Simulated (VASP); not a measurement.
OSZICAR of a VASP run on InN (atoms displaced from the space group 186 structure):

File OSZICAR:
```
       N       E                     dE             d eps       ncg     rms          rms(c)
DAV:   1     0.813387595765E+03    0.81339E+03   -0.29145E+04 10516   0.203E+03
DAV:   2     0.911345880680E+02   -0.72225E+03   -0.70419E+03 10846   0.531E+02
DAV:   3    -0.423516972228E+02   -0.13349E+03   -0.13052E+03 12506   0.234E+02
DAV:   4    -0.510916531477E+02   -0.87400E+01   -0.86880E+01 13720   0.640E+01
DAV:   5    -0.512889030467E+02   -0.19725E+00   -0.19702E+00 15408   0.952E+00    0.233E+01
DAV:   6    -0.409667923310E+02    0.10322E+02   -0.41830E+01 16750   0.687E+01    0.168E+01
DAV:   7    -0.414349313671E+02   -0.46814E+00   -0.60853E+00 11396   0.134E+01    0.561E+00
DAV:   8    -0.413556990138E+02    0.79232E-01   -0.44798E-01 16204   0.671E+00    0.276E+00
DAV:   9    -0.413353078732E+02    0.20391E-01   -0.98831E-02 16848   0.379E+00    0.550E-01
DAV:  10    -0.413349864011E+02    0.32147E-03   -0.12756E-02 15061   0.121E+00    0.442E-01
DAV:  11    -0.413352482285E+02   -0.26183E-03   -0.27914E-03 16058   0.318E-01    0.249E-01
DAV:  12    -0.413355143868E+02   -0.26616E-03   -0.37640E-04 12845   0.139E-01    0.108E-01
DAV:  13    -0.413355179073E+02   -0.35205E-05   -0.18577E-04 16456   0.126E-01    0.744E-02
DAV:  14    -0.413355152908E+02    0.26166E-05   -0.21767E-05 13905   0.330E-02    0.518E-02
DAV:  15    -0.413355147903E+02    0.50046E-06   -0.40856E-06  9621   0.141E-02
   1 F= -.41335515E+02 E0= -.41333610E+02  d E =-.381045E-02
```

Task: Which electronic solver shows in the log?

Result: It is blocked Davidson (ALGO = Normal, or the opening steps of other solvers). The INCAR had ALGO = Normal.

Task: Can the final energy be trusted as converged?

Result: Self-consistency was reached. It stopped with EDIFF = 1E-6, NELM = 100 (PBE GGA, plane waves, VASP's PBE PAW potentials (set 64)).

The structure was generated: InN was put into an ordered model structure, which need not be its known phase. The cell was not relaxed at this level, atoms are displaced from their ideal sites.
